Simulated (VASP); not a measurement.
Data:

```
WSi2
1.0
   -1.60736     1.60736     3.90103
    1.60736    -1.60736     3.90103
    1.60736     1.60736    -3.90103
Si W
2 1
Direct
  0.33057   0.33875   0.00086
  0.66617   0.65451   0.99729
  0.00326   0.00674   0.00185
```

All values below come from PBE GGA, VASP's PBE PAW potentials (set 64) (plane waves; VASP). Run with 300 eV cut-off, 10×10×10 Γ-centred mesh shifted by (0.5, 0.5, 0.5), Gaussian smearing of 0.27 eV, potentials Si W_sv.

At this cut-off the stress carries a Pulay error, which pulls relaxed volumes low.

**Question.** The ions are relaxed. Give the cell that the relaxation ends in.

**Answer.** 
```
WSi2
1.0
   -1.60736     1.60736     3.90103
    1.60736    -1.60736     3.90103
    1.60736     1.60736    -3.90103
Si W
2 1
Cartesian
  0.00319  -0.00234   2.60747
  1.60431   1.60953   1.29420
 -0.00014   0.00017   7.80142
```
Space group I4/mmm (139), at a tolerance of 0.03 Å.

**Question.** How much energy does the relaxation gain?

**Answer.** The energy (σ→0) changes by -9.8 meV/atom, in 4 ionic steps.

| step | E(σ→0) (eV) | max force (eV/Å) | pressure (GPa) | volume (Å³) |
|---|---|---|---|---|
| 1 | -24.7546 | 0.779 | 4.29 | 40.32 |
| 2 | -24.7830 | 0.126 | 3.64 | 40.32 |
| 3 | -24.7830 | 0.127 | 3.65 | 40.32 |
| 4 | -24.7841 | 0.047 | 3.61 | 40.32 |

The structure comes from a computed database's Si2W entry; how it stands against other phases isn't given here. In the starting cell atoms are displaced from their ideal sites. This run relaxes the ions in a fixed cell. The run is one of a series of settings (EDIFFG = -0.1, IBRION = 2, NSW = 50 against the base run), some of them coarse on purpose.
